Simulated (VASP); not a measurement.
Method: PBE GGA, VASP's PBE PAW potentials (set 64) (plane waves; VASP).

A VASP calculation is set up with these files.

File POSCAR:
```
GaP
1
    0.0000000000     2.5950860767     2.5950860767
    2.5950860767     0.0000000000     2.5950860767
    2.5950860767     2.5950860767    -0.0000000000
Ga P
1 1
Direct
  1.0000000000   0.0000000000   1.0000000000
  0.2500000000   0.2500000000   0.2500000000
```

KPOINTS:
```
Regular mesh
0
Gamma
 9 9 9
```

**INCAR**
```
# general
SYSTEM =GaP
PREC   =Accurate
ENCUT  =500
LREAL  =F
LASPH  =T

# electronic loop
EDIFF  =1E-6
NELM   =100
ALGO   =Normal
LMAXMIX=4

# smearing
ISMEAR =0
SIGMA  =0.05

# functional
GGA    =PE

# ions
IBRION =2
NSW    =40
ISIF   =3
EDIFFG =-0.02
PSTRESS=200

# output
LWAVE  =F
LCHARG =F
```

POTCAR, in this order: Ga_d P (PBE.64 set). Program: vasp_std.

**Question.** Predict the energy per atom (σ→0), without the pressure–volume term.

**Answer.** 
```
Quantity                        Value
---------------------  --------------
energy per atom (σ→0)  -4.383 eV/atom
```

**OSZICAR**
```
...
DAV:   6    -0.880660240652E+01    0.27933E+00   -0.48623E-01  1387   0.155E+01    0.338E+00
DAV:   7    -0.876537990026E+01    0.41223E-01   -0.16242E-01  1178   0.338E+00    0.131E+00
DAV:   8    -0.876501098891E+01    0.36891E-03   -0.17519E-02  1075   0.213E+00    0.281E-01
DAV:   9    -0.876531924328E+01   -0.30825E-03   -0.17427E-03  1171   0.747E-01    0.787E-02
DAV:  10    -0.876534206555E+01   -0.22822E-04   -0.12127E-04  1374   0.132E-01    0.249E-02
DAV:  11    -0.876539629396E+01   -0.54228E-04   -0.68907E-05   985   0.760E-02    0.487E-03
DAV:  12    -0.876539645091E+01   -0.15695E-06   -0.23826E-06  1128   0.250E-02
   1 F= -.44022006E+01 E0= -.44022006E+01  d E =-.440220E+01
```

The compound is GaP in the zinc blende structure. It was relaxed first under an external pressure of 20 GPa. With PSTRESS set, F and E0 in the last line of OSZICAR are the enthalpy of the two-atom cell, with the pressure–volume term included; the DAV lines give the energy without it.
